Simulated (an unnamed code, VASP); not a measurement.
# HfCoN2 in two plane-wave programs

Aim: how closely do two programs agree when they are given the same cell, functional and k mesh? The cell is invented: As first built, before any earlier steps moved the atoms (in the runner's words): it takes the HfTiN2 structure with some of its atoms replaced by other elements, volume scaled by an estimate. It may not be a known or stable phase. The cell is a member of a volume series, scaled by 0.94 from a relaxed one, so a pressure remains.

Main program and level: unnamed code; plane waves, with VASP 6.6.1 beside it; single point at LDA, DFT+U.

## (1) Set-up

It takes space group R-3m (No. 166, trigonal). The conventional cell has a = 3.148 Å, b = 3.148 Å, c = 14.365 Å, α = 90.00°, β = 90.00°, γ = 120.00°. Nearest to Hf lie 6 N at 2.17 Å. Nearest to Co lie 6 N at 2.18 Å. Nearest to N lie 3 Hf at 2.17 Å and 3 Co at 2.18 Å. As first built, before any earlier steps moved the atoms (in the runner's words): sites of the HfTiN2 structure (space group 166) filled with other elements, volume scaled by an estimate. Farther neighbours and most contacts between anions are not listed.

Structure file:

```
Hf Co N
1.0
     1.57406    0.90878    4.78832
    -1.57406    0.90878    4.78832
     0.00000   -1.81757    4.78832
Hf Co N
1 1 2
Direct
  0.50000 0.50000 0.50000
  0.00000 0.00000 0.00000
  0.75062 0.75062 0.75062
  0.24938 0.24938 0.24938
```

## (2) the unnamed code: single point, LDA, DFT+U, volume scaled by 0.94

The unnamed code runs on its default PAW (the set named soft_2) files.

With cell and atoms fixed, the geometry can't cause a difference; cores, projectors, grids and the points listed under the comparison can.

Contents of input.yaml:

```yaml
crystal:
  lattice:
    - [1.5740607518, 0.908784397, 4.7883197657]
    - [-1.5740607518, 0.908784397, 4.7883197657]
    - [0.0, -1.817568794, 4.7883197657]
  atoms:
    - { symbol: Hf, position: [0.5, 0.5, 0.5], spin: 0.055 }
    - { symbol: Co, position: [0.0, 0.0, 0.0], spin: 2.699 }
    - { symbol: "N", position: [0.750624535, 0.750624535, 0.750624535], spin: 0.099 }
    - { symbol: "N", position: [0.249375465, 0.249375465, 0.249375465], spin: 0.099 }
hamiltonian:
  xc: lda
  pseudopotentials: { kind: paw }
  hubbard:
    sites:
      - { species: Hf, l: d, u_eff: 7.0 }
      - { species: Co, l: d, u_eff: 6.2 }
magnetization:
  spin_polarized: true
kpoints:
  mp_grid: { grid: [7, 7, 7] }
scf:
  occupations: { method: fermi_dirac, width: 0.05 }
  n_extra_bands: 8
output:
  forces: true
  stress: true
  eigenvalues: true
```

Started as:

```console
> dft run input.yaml --threads 2 --pin off --max-ram 4608MiB --backend cpu --events-out ev --progress --plain --runs-dir out
```

Numbers of over 12 decimals in the logs are rounded to 6 here.

The program printed:

```text
basis.fft_grid_basis auto: the FFT boxes are laid along the combinations [[1, 0, -1], [0, 1, -1], [0, 0, 1]] of the cell's own vectors, 3.148, 3.148 and 5.122 Å long. The dense box has 24×24×36 points. Along the cell's own vectors, as sized, it would have 36×36×36, 2.25 times as many. Of the 12 symmetry operations that the crystal satisfies within crystal.symmetry.tolerance (time reversal apart; of a slab, those that [...]
Hf: projections on atomic orbitals take those of the free atom [Kr 4d10] 4f14 5s2 5p6 5d2 6s2, of charge +0.00 (hamiltonian.pseudopotentials.projection_atoms); the dataset's partial waves leave at most 4.9e-5 of an orbital's norm unspanned inside its sphere
Co: projections on atomic orbitals take those of the free atom [Ne] 3s2 3p6 3d7 4s2, of charge +0.00 (hamiltonian.pseudopotentials.projection_atoms); the dataset's partial waves leave at most 1.4e-6 of an orbital's norm unspanned inside its sphere
N: projections on atomic orbitals take those of the free atom [He] 2s2 2p3, of charge +0.00 (hamiltonian.pseudopotentials.projection_atoms); the dataset's partial waves leave at most 9.3e-9 of an orbital's norm unspanned inside its sphere
scf.n_extra_bands = 8 over 27 filled bands (N_el = 53.0): the run solves 35 bands
Engine: dft, aarch64-unknown-linux-gnu
Pseudopotentials: kind: paw
Pseudopotential: Hf, paw, valence charge 26, recommended cutoff 420 eV (normal), Hf.paw
Pseudopotential: Co, paw, valence charge 17, recommended cutoff 420 eV (normal), Co.paw
Pseudopotential: N, paw, valence charge 5, recommended cutoff 420 eV (normal), N.paw
Functional definition: SPW92
  exchange = slater_x
  correlation = pw_c
Crystal: 4 atoms, lattice volume = 41.098 Å³
Basis set: ecut = 420 eV, 803 PW (Γ), FFT grids on a1−a3, a2−a3, a3
Bands: 35, of which v1, the nominal top of the filled ones, is band 27 counted from 1 (26 counted from 0)
Symmetry: 12 space group operations
Space group: R-3m (ITA 166), of the structure as read, at distance tolerance 3.5e-5 Å
Magnetic group: BNS 166.97 (UNI 1327), of the structure as read, at distance tolerance 3.5e-5 Å
k-points: 44 of 343
Non-local potential: Hf, projectors of the file, l = 0: 3, l = 1: 2, l = 2: 2, l = 3: 3
Non-local potential: Co, projectors of the file, l = 0: 3, l = 1: 2, l = 2: 3, l = 3: 1
Non-local potential: N, projectors of the file, l = 0: 2, l = 1: 2, l = 2: 1
PAW form: soft (Blöchl's): semilocal exchange-correlation on the pseudo side does not see the compensation charge
PAW frozen core: Hf, regenerated for the run's functional, and the local potential with it (the file was generated under x = pbe(κ = 0.804, μ = 0.219515), c = pbe(β = 0.066725))
PAW frozen core: Co, regenerated for the run's functional, and the local potential with it (the file was generated under x = pbe(κ = 0.804, μ = 0.219515), c = pbe(β = 0.066725))
PAW frozen core: N, regenerated for the run's functional, and the local potential with it (the file was generated under x = pbe(κ = 0.804, μ = 0.219515), c = pbe(β = 0.066725))
PAW one-centre angular grid: Hf, 590 points (default); XC on 64 Gauss nodes
PAW one-centre angular grid: Co, 590 points (default); XC on 64 Gauss nodes
PAW one-centre angular grid: N, 110 points (default); XC on 64 Gauss nodes
Initial density: superposition of atomic densities (chi_scale 0.1, normalization cell, long waves kept (reshape's long-wave potential 0.04 eV rms))
Starting moments: Σ|m| = 2.952 μB on 4 of 4 sites
Initial wavefunctions: pseudopotential atomic-orbital guess
Functional: x = slater, c = lda
SCF iter   1: F=—  HF=-21280.563879 eV  |F-HF|=—  |Δ(HF+E_count)|=         —  Δρ=1.05e-1 (↑4.45e-2 ↓1.05e-1)  dr2=7.48e0  dr2_m=8.91e-1  M=3.000 μB ∫|m|=3.245 μB  β_m=0.30  ethr=3.10e-3  ⟨swp⟩=5.7  Hψ=10376  notcnv=0  defer=8
preconditioner: auto → Kerker (q_TF=auto, 2.846 Å⁻¹)  [metal: Δε(μ)=0.004 eV  Ē_g=18.043 eV  σ=0.050 eV  W_gap=0.02  n_scr=16 (ndim 8)  ℏωp=38.0 eV  f_vac=0.000  D(μ)=2.43/eV (n_scr^D=28)]
spin=Collinear: Kerker preconditioning applied to the charge; magnetization (m = ρ↑ − ρ↓) channel mixes plain (no charge-response kernel on spin).
SCF iter   2: F=—  HF=-21280.154202 eV  |F-HF|=—  |Δ(HF+E_count)|=   4.10e-1  Δρ=4.51e-2 (↑3.35e-2 ↓4.51e-2)  dr2=2.16e0  dr2_m=2.41e-1  M=3.000 μB ∫|m|=3.110 μB  β_m=0.30  ethr=3.10e-3  ⟨swp⟩=2.3  Hψ=4900  notcnv=0  defer=160
SCF iter   3: F=—  HF=-21280.067159 eV  |F-HF|=—  |Δ(HF+E_count)|=   8.70e-2  Δρ=2.57e-2 (↑2.19e-2 ↓2.57e-2)  dr2=7.77e-1  dr2_m=8.32e-2  M=3.000 μB ∫|m|=3.078 μB  β_m=0.30  ethr=3.10e-3  ⟨swp⟩=2.0  Hψ=4098  notcnv=0  defer=200
SCF iter   4: F=—  HF=-21280.089792 eV  |F-HF|=—  |Δ(HF+E_count)|=   2.26e-2  Δρ=1.84e-2 (↑1.12e-2 ↓1.84e-2)  dr2=1.67e-1  dr2_m=4.77e-2  M=2.919 μB ∫|m|=2.989 μB  β_m=0.30  ethr=1.47e-3  ⟨swp⟩=2.4  Hψ=4706  notcnv=0  defer=212
SCF iter   5: F=—  HF=-21280.210273 eV  |F-HF|=—  |Δ(HF+E_count)|=   1.20e-1  Δρ=1.11e-2 (↑9.30e-3 ↓1.11e-2)  dr2=2.34e-2  dr2_m=3.41e-2  M=2.892 μB ∫|m|=2.966 μB  β_m=0.30  ethr=3.14e-4  ⟨swp⟩=2.5  Hψ=5300  notcnv=0  defer=209
[...]
Mixer restart at iter 8: flushing history
spin-set hold released at iteration 8 (site moments contracting): the magnetisation degrees of freedom join the quasi-Newton model from the next iteration; the mixer history was flushed
SCF iter   9: F=—  HF=-21280.451207 eV  |F-HF|=—  |Δ(HF+E_count)|=   3.35e-2  Δρ=1.16e-2 (↑8.59e-3 ↓1.16e-2)  dr2=8.78e-3  dr2_m=3.72e-2  M=2.654 μB ∫|m|=2.743 μB  β_m=0.65  ethr=4.41e-5  ⟨swp⟩=1.9  Hψ=3543  notcnv=0  defer=203
[...]
SCF iter  61: F=—  HF=-21281.406112 eV  |F-HF|=—  |Δ(HF+E_count)|=   1.56e-3  Δρ=7.63e-4 (↑6.52e-4 ↓7.63e-4)  dr2=5.61e-4  dr2_m=1.34e-5  M=3.000 μB ∫|m|=3.014 μB  β_m=0.74  ethr=1.50e-6  ⟨swp⟩=2.8  Hψ=5583  notcnv=0  defer=214
SCF iter  62: F=—  HF=-21281.405648 eV  |F-HF|=—  |Δ(HF+E_count)|=   4.64e-4  Δρ=1.96e-4 (↑1.96e-4 ↓1.77e-4)  dr2=6.01e-5  dr2_m=3.05e-6  M=3.000 μB ∫|m|=3.014 μB  β_m=0.87  ethr=1.06e-6  ⟨swp⟩=2.0  Hψ=5343  notcnv=0  defer=214
SCF iter  63: F=—  HF=-21281.405709 eV  |F-HF|=—  |Δ(HF+E_count)|=   6.09e-5  Δρ=1.17e-4 (↑6.69e-5 ↓1.17e-4)  dr2=1.01e-5  dr2_m=5.26e-7  M=3.000 μB ∫|m|=3.014 μB  β_m=0.93  ethr=1.13e-7  ⟨swp⟩=2.0  Hψ=4828  notcnv=0  defer=214
SCF iter  64: F=—  HF=-21281.405711 eV  |F-HF|=—  |Δ(HF+E_count)|=   2.00e-6  Δρ=3.32e-5 (↑2.65e-5 ↓3.32e-5)  dr2=6.62e-7  dr2_m=8.28e-8  M=3.000 μB ∫|m|=3.014 μB  β_m=0.94  ethr=1.91e-8  ⟨swp⟩=2.0  Hψ=5347  notcnv=0  defer=214
SCF iter  65: F=—  HF=-21281.405711 eV  |F-HF|=—  |Δ(HF+E_count)|=   3.71e-8  Δρ=1.04e-5 (↑5.34e-6 ↓1.04e-5)  dr2=4.55e-8  dr2_m=8.15e-9  M=3.000 μB ∫|m|=3.014 μB  β_m=0.93  ethr=1.25e-9  ⟨swp⟩=2.0  Hψ=5396  notcnv=0  defer=214
SCF iter  66: F=-21281.405711 eV  HF=-21281.405711 eV  |F-HF|=2.47e-8  |Δ(HF+E_count)|=   1.01e-7  Δρ=3.73e-6 (↑3.38e-6 ↓3.73e-6)  dr2=3.27e-8  dr2_m=1.10e-10  M=3.000 μB ∫|m|=3.014 μB  ethr=8.58e-11  ⟨swp⟩=8.3  Hψ=13226  notcnv=0
SCF 1 converged in 66 iterations: F = -21281.405711 eV  dr2 = 3.27e-8
  greatest PAW one-centre occupation: 1.004 electrons in one spin orbital (limit 2), on the Co atom at site 1 (counted from 0), in its partial waves of l = 1
Symmetry: 4 space group operations
k-points: 100 of 343
Initial density: read from a saved state, or passed on in memory by an earlier SCF of this step, an earlier step, the calling program or the single point that the run made first
Starting moments: Σ|m| = 2.952 μB on 4 of 4 sites; this step starts from the density that it was given
Initial wavefunctions: those read from a saved state, or passed on in memory by an earlier step or the calling program
iter 1 solved again at ethr=6.18e-11 eV; its pass at ethr=1.89e-6 eV (dr2=3.28e-8 eV) is discarded
SCF iter   1: F=—  HF=-21281.405711 eV  |F-HF|=—  |Δ(HF+E_count)|=         —  Δρ=3.73e-6 (↑3.38e-6 ↓3.73e-6)  dr2=3.27e-8  dr2_m=1.10e-10  M=3.000 μB ∫|m|=3.014 μB  ethr=6.18e-11  ⟨swp⟩=1.0  Hψ=30810  notcnv=0
preconditioner: auto → none  [insulator: Δε(μ)=1.461 eV  Ē_g=17.781 eV  σ=0.050 eV  W_gap=1.00  n_scr=16 (ndim 8)  ℏωp=38.0 eV  f_vac=0.000  D(μ)=0.00/eV (n_scr^D=0)  ε∞_Penn≈5.6]
SCF iter   2: F=—  HF=-21281.405710 eV  |F-HF|=—  |Δ(HF+E_count)|=   9.58e-7  Δρ=4.09e-5 (↑2.72e-5 ↓4.09e-5)  dr2=1.62e-6  dr2_m=6.40e-8  M=3.000 μB ∫|m|=3.014 μB  ethr=1.89e-6  ⟨swp⟩=1.0  Hψ=21297  notcnv=0
SCF iter   3: F=-21281.405711 eV  HF=-21281.405711 eV  |F-HF|=2.22e-8  |Δ(HF+E_count)|=   9.51e-7  Δρ=3.06e-6 (↑2.78e-6 ↓3.06e-6)  dr2=2.45e-8  dr2_m=3.56e-10  M=3.000 μB ∫|m|=3.014 μB  ethr=1.89e-10  ⟨swp⟩=1.9  Hψ=16635  notcnv=0
an SCF along what the orbitals of the run's state read of its open shells (or to have them read: on a GPU, or by another smearing), with 8 of the crystal's symmetry operations given up (100 k-points in place of 44), reached no lower state that the run goes on to. This is no proof of a minimum
SCF converged after 66 iterations
Magnetization: 3.0000 μB (28.0000 up, 25.0000 down)
Absolute magnetization: 3.0132 μB (∫|ρ↑−ρ↓|, with the PAW one-centre terms)
Spin contamination: 0.0085 ħ² per cell (⟨S²⟩ above its minimum at these occupations)
Per-site moments (μB) at R_I (Å): [(0.028294, 0.895720), (2.524752, 0.899791), (0.137772, 0.895720), (0.137772, 0.895720)]
Free energy (F): -21281.405711 eV
Harris-Foulkes:  -21281.405711 eV  (|F-HF|=2.47e-8)
Internal energy: -21281.405711 eV  (E = F + TS)
E sigma→0 (E₀):  -21281.405711 eV
Entropy (-TS):   -0.000000 eV (-0.000 meV/atom)
Fermi energy:    19.936103 eV
--- Per-component energies (eV) ---
  E_band       = -144.786837
  E_kinetic    = 1133.888776
  E_local      = -8153.869906  (includes V_loc(G=0)·N_el)
  E_nonlocal   = -667.572341
  E_hartree    = 3649.852555
  E_xc         = -573.456717
  E_vxc        = -622.285577  (∫ρ·V_xc dr)
  E_hubbard    = 7.646645  (on-site DFT+U / exact-exchange correction)
  E_vhub       = -15.954420  (the Hubbard potential's part of the band-sum identity)
  E_paw        = -8377.887275  (= ΣΔE_a)
  E_vpaw       = 881.304316  (= ΣTr[D̂ρ^β])
  E_aug_tail   = 0.000197  (compensation charges beyond the density's cutoff)
  E_ewald      = -8303.043227
  E_core_change = 3.035581  (= ΣΔE_core)
  E_smearing   = -0.000000  (= −TS)
  E_closure    = 0.000000  (closes the sum)
  Σ components = -21281.405711   (vs F -21281.405711, Δ=0.00e0)
--- Forces (eV/Å), atoms counted from 1 ---
  atom   1  Hf     0.00000000    -0.00000000     0.00000000
  atom   2  Co     0.00000000     0.00000000     0.00000000
  atom   3  N      0.00000000     0.00000000     0.38659885
  atom   4  N      0.00000000    -0.00000000    -0.38659885
  max |Σ_I F_I| component: 3.69e-30 eV/Å
--- Stress (GPa, compression-positive) ---
       12.718484       0.000000       0.000000
        0.000000      12.718484      -0.000000
        0.000000       0.000000      12.576762
  P = ⅓ Tr σ = 12.6712 GPa (126.712 kbar)
--- Band table (eV; the first three rows and the last of 88) ---
  k-point 0 ↑: bands = [... 23 lower, 16.4692, 16.4692, 18.2244, 18.2244, 18.5365, 23.2344, 23.3311, 23.3311, ... 4 higher]
  k-point 1 ↑: bands = [... 23 lower, 15.5790, 16.4414, 17.3486, 18.1605, 19.0457, 22.8943, 23.8092, 24.0201, ... 4 higher]
  k-point 2 ↑: bands = [... 23 lower, 15.3733, 16.0372, 16.2329, 18.3989, 18.4539, 22.3312, 24.5486, 24.8782, ... 4 higher]
  k-point 43 ↓: bands = [... 23 lower, 16.9955, 17.1585, 20.9051, 22.0469, 22.1572, 23.0926, 23.8541, 23.9084, ... 4 higher]
Occupation matrices written to <dir>
```

It took 51 s on 2 threads of Arm Neoverse V1, shared host; peak memory 1.1 GiB; 100 s of CPU time.

In the SCF lines HF is the Harris–Foulkes energy and dr2 the Hartree energy of the density residual, in eV; the loop may stop once dr2 is under the threshold and the program's other checks hold. Hψ counts applications of the Hamiltonian.

The run ends at a pressure of 12.67 GPa, with forces up to 0.39 eV/Å.

[end of part 1 of 3]

[Lines on the potential files, build, host, timing and source positions are cut from VASP's logs without a mark.]

[Logs are printed without paths, hosts, clocks, repeated set-up lines and the standing remarks that a program may print on its own settings, such as how far it seeks lower states.]

[Hosts, paths, dates, database ids (printed as entryN), source tags and the programs' standing remarks are cut or masked in the printed files.]
